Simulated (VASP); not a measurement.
These are PBE GGA, VASP's PBE PAW potentials (set 64) (plane waves; VASP) values and carry that method's errors.

Input for VASP

File POSCAR:
```
Sn27Se27
1
    0.0000000000     9.0755871019     9.0755871019
    9.0755871019     0.0000000000     9.0755871019
    9.0755871019     9.0755871019     0.0000000000
Sn Se
27 27
Direct
  0.0000000000   0.0000000000   0.0000000000
  0.0000000000   0.0000000000   0.3333330000
  0.0000000000   0.0000000000   0.6666670000
  0.0000000000   0.3333330000   0.0000000000
  0.0000000000   0.3333330000   0.3333330000
  0.0000000000   0.3333330000   0.6666670000
  0.0000000000   0.6666670000   0.0000000000
  0.0000000000   0.6666670000   0.3333330000
  0.0000000000   0.6666670000   0.6666670000
  0.3333330000   0.0000000000   0.0000000000
  0.3333330000   0.0000000000   0.3333330000
  0.3333330000   0.0000000000   0.6666670000
  0.3333330000   0.3333330000   0.0000000000
  0.3333330000   0.3333330000   0.3333330000
  0.3333330000   0.3333330000   0.6666670000
  0.3333330000   0.6666670000   0.0000000000
  0.3333330000   0.6666670000   0.3333330000
  0.3333330000   0.6666670000   0.6666670000
  0.6666670000   0.0000000000   0.0000000000
  0.6666670000   0.0000000000   0.3333330000
  0.6666670000   0.0000000000   0.6666670000
  0.6666670000   0.3333330000   0.0000000000
  0.6666670000   0.3333330000   0.3333330000
  0.6666670000   0.3333330000   0.6666670000
  0.6666670000   0.6666670000   0.0000000000
  0.6666670000   0.6666670000   0.3333330000
  0.6666670000   0.6666670000   0.6666670000
  0.1666670000   0.1666670000   0.1666670000
  0.1666670000   0.1666670000   0.5000000000
  0.1666670000   0.1666670000   0.8333330000
  0.1666670000   0.5000000000   0.1666670000
  0.1666670000   0.5000000000   0.5000000000
  0.1666670000   0.5000000000   0.8333330000
  0.1666670000   0.8333330000   0.1666670000
  0.1666670000   0.8333330000   0.5000000000
  0.1666670000   0.8333330000   0.8333330000
  0.5000000000   0.1666670000   0.1666670000
  0.5000000000   0.1666670000   0.5000000000
  0.5000000000   0.1666670000   0.8333330000
  0.5000000000   0.5000000000   0.1666670000
  0.5000000000   0.5000000000   0.5000000000
  0.5000000000   0.5000000000   0.8333330000
  0.5000000000   0.8333330000   0.1666670000
  0.5000000000   0.8333330000   0.5000000000
  0.5000000000   0.8333330000   0.8333330000
  0.8333330000   0.1666670000   0.1666670000
  0.8333330000   0.1666670000   0.5000000000
  0.8333330000   0.1666670000   0.8333330000
  0.8333330000   0.5000000000   0.1666670000
  0.8333330000   0.5000000000   0.5000000000
  0.8333330000   0.5000000000   0.8333330000
  0.8333330000   0.8333330000   0.1666670000
  0.8333330000   0.8333330000   0.5000000000
  0.8333330000   0.8333330000   0.8333330000
```

KPOINTS:
```
Automatic mesh
0
Gamma
1 1 1
0 0 0
```

**INCAR**
```
GGA = PE
LASPH = .TRUE.
LCHARG = .FALSE.
LVHAR = .TRUE.
LREAL = Auto   ! projection in real space or not
LMAXMIX = 4   ! l cut-off of mixed one-centre charges
ENCUT = 400
PREC = Normal
SYSTEM = Sn27Se27
LWAVE = .FALSE.
SIGMA = 0.05   ! width (eV)
ISMEAR = 0   ! Gaussian
EDIFF = 1E-6   ! SCF stop (eV)
ALGO = Fast   ! Davidson, then RMM-DIIS
NELMIN = 4
SYMPREC = 1E-4
NELM = 100
LORBIT = 11
```

POTCAR, in this order: Sn Se (PBE.64 set). Program: vasp_gam. Read from the step before: WAVECAR.

Output of the run:

### OSZICAR
```
       N       E                     dE             d eps       ncg     rms          rms(c)
DAV:   1    -0.227783340277E+03   -0.22778E+03   -0.27032E-05   376   0.731E-03    0.545E-03
RMM:   2    -0.227783338293E+03    0.19836E-05   -0.54211E-06   301   0.337E-03    0.193E-03
RMM:   3    -0.227783338447E+03   -0.15414E-06   -0.44417E-06   305   0.233E-03    0.905E-04
RMM:   4    -0.227783338419E+03    0.28294E-07   -0.27780E-07   216   0.103E-03
   1 F= -.22778334E+03 E0= -.22778334E+03  d E =-.710438E-11
```

File OUTCAR:
```
------------------------ aborting loop because EDIFF is reached ----------------------------------------
  FORCE on cell =-STRESS in cart. coord.  units (eV):
  Direction    XX          YY          ZZ          XY          YZ          ZX
  --------------------------------------------------------------------------------------
  Total      -14.2722793    -14.2722793    -14.2722793      0.0000000      0.0000000     -0.0000000
  in kB      -15.2950090    -15.2950090    -15.2950090      0.0000000      0.0000000     -0.0000000
  external PRESSURE =     -15.2950090 kB  Pullay stress =       0.0000000 kB
  volume of cell :     1495.04
      direct lattice vectors                 reciprocal lattice vectors
     0.000000000  9.075587102  9.075587102    -0.055092855  0.055092855  0.055092855
     9.075587102  0.000000000  9.075587102     0.055092855 -0.055092855  0.055092855
     9.075587102  9.075587102  0.000000000     0.055092855  0.055092855 -0.055092855
 POSITION                                       TOTAL-FORCE (eV/Angst)
 -----------------------------------------------------------------------------------
      0.00000      0.00000      0.00000         0.000000      0.000000      0.000000
      3.02519      3.02519      0.00000        -0.000000      0.000000      0.000000
      6.05039      6.05039      0.00000        -0.000000      0.000000      0.000000
      3.02519      0.00000      3.02519        -0.000000      0.000000      0.000000
      6.05039      3.02519      3.02519        -0.000000      0.000000     -0.000000
      9.07559      6.05039      3.02519        -0.000000      0.000000      0.000000
      6.05039      0.00000      6.05039         0.000000      0.000000      0.000000
      9.07559      3.02519      6.05039        -0.000000     -0.000000      0.000000
     12.10079      6.05039      6.05039         0.000000      0.000000     -0.000000
      0.00000      3.02519      3.02519        -0.000000     -0.000000     -0.000000
      3.02519      6.05039      3.02519        -0.000000     -0.000000      0.000000
      6.05039      9.07559      3.02519        -0.000000      0.000000      0.000000
      3.02519      3.02519      6.05039         0.000000      0.000000      0.000000
      6.05039      6.05039      6.05039        -0.000000     -0.000000     -0.000000
      9.07559      9.07559      6.05039         0.000000      0.000000     -0.000000
      6.05039      3.02519      9.07559         0.000000     -0.000000      0.000000
      9.07559      6.05039      9.07559        -0.000000     -0.000000      0.000000
     12.10079      9.07559      9.07559         0.000000      0.000000      0.000000
      0.00000      6.05039      6.05039        -0.000000      0.000000      0.000000
      3.02519      9.07559      6.05039         0.000000     -0.000000     -0.000000
      6.05039     12.10079      6.05039        -0.000000      0.000000     -0.000000
      3.02519      6.05039      9.07559        -0.000000     -0.000000      0.000000
      6.05039      9.07559      9.07559         0.000000     -0.000000      0.000000
      9.07559     12.10079      9.07559        -0.000000     -0.000000     -0.000000
      6.05039      6.05039     12.10079         0.000000     -0.000000      0.000000
      9.07559      9.07559     12.10079        -0.000000      0.000000      0.000000
     12.10079     12.10079     12.10079         0.000000     -0.000000      0.000000
      3.02520      3.02520      3.02520         0.000000      0.000000      0.000000
      6.05039      6.05039      3.02520         0.000000     -0.000000      0.000000
      9.07559      9.07559      3.02520        -0.000000     -0.000000      0.000000
      6.05039      3.02520      6.05039        -0.000000      0.000000     -0.000000
      9.07559      6.05039      6.05039        -0.000000      0.000000     -0.000000
     12.10078      9.07559      6.05039         0.000000      0.000000      0.000000
      9.07559      3.02520      9.07559        -0.000000      0.000000      0.000000
     12.10078      6.05039      9.07559         0.000000      0.000000      0.000000
     15.12597      9.07559      9.07559        -0.000000      0.000000     -0.000000
      3.02520      6.05039      6.05039         0.000000     -0.000000      0.000000
      6.05039      9.07559      6.05039        -0.000000     -0.000000      0.000000
      9.07559     12.10078      6.05039        -0.000000     -0.000000     -0.000000
      6.05039      6.05039      9.07559         0.000000      0.000000     -0.000000
      9.07559      9.07559      9.07559         0.000000     -0.000000     -0.000000
     12.10078     12.10078      9.07559         0.000000     -0.000000      0.000000
      9.07559      6.05039     12.10078         0.000000     -0.000000     -0.000000
     12.10078      9.07559     12.10078         0.000000      0.000000     -0.000000
     15.12597     12.10078     12.10078         0.000000     -0.000000     -0.000000
      3.02520      9.07559      9.07559         0.000000     -0.000000      0.000000
      6.05039     12.10078      9.07559        -0.000000      0.000000      0.000000
      9.07559     15.12597      9.07559        -0.000000     -0.000000      0.000000
      6.05039      9.07559     12.10078        -0.000000      0.000000     -0.000000
      9.07559     12.10078     12.10078        -0.000000     -0.000000     -0.000000
     12.10078     15.12597     12.10078         0.000000     -0.000000      0.000000
      9.07559      9.07559     15.12597         0.000000      0.000000      0.000000
     12.10078     12.10078     15.12597         0.000000      0.000000      0.000000
     15.12597     15.12597     15.12597        -0.000000      0.000000     -0.000000
 -----------------------------------------------------------------------------------
    total drift:                               -0.000000     -0.000000      0.000000
  FREE ENERGIE OF THE ION-ELECTRON SYSTEM (eV)
  ---------------------------------------------------
  free  energy   TOTEN  =      -227.7833384188 eV

  energy  without entropy=     -227.7833384188  energy(sigma->0) =     -227.78333842

 total charge

# of ion       s       p       d       tot
------------------------------------------
    1        1.582   1.004   0.113   2.699
    2        1.582   1.004   0.113   2.699
    3        1.582   1.004   0.113   2.699
    4        1.582   1.004   0.113   2.699
    5        1.582   1.004   0.113   2.699
    6        1.582   1.004   0.113   2.699
    7        1.582   1.004   0.113   2.699
    8        1.582   1.004   0.113   2.699
    9        1.582   1.004   0.113   2.699
   10        1.582   1.004   0.113   2.699
   11        1.582   1.004   0.113   2.699
   12        1.582   1.004   0.113   2.699
   13        1.582   1.004   0.113   2.699
   14        1.582   1.004   0.113   2.699
   15        1.582   1.004   0.113   2.699
   16        1.582   1.004   0.113   2.699
   17        1.582   1.004   0.113   2.699
   18        1.582   1.004   0.113   2.699
   19        1.582   1.004   0.113   2.699
   20        1.582   1.004   0.113   2.699
   21        1.582   1.004   0.113   2.699
   22        1.582   1.004   0.113   2.699
   23        1.582   1.004   0.113   2.699
   24        1.582   1.004   0.113   2.699
   25        1.582   1.004   0.113   2.699
   26        1.582   1.004   0.113   2.699
   27        1.582   1.004   0.113   2.699
   28        1.502   2.253   0.023   3.779
   29        1.502   2.253   0.023   3.779
   30        1.502   2.253   0.023   3.779
...
```
(Selected blocks of OUTCAR.)

The supercell is sampled at Γ alone, which is coarse: total energies, pressure and levels can be off, energies of defects by several tenths of an eV.

The cell is a supercell, built from a database entry that may be metastable or hypothetical.
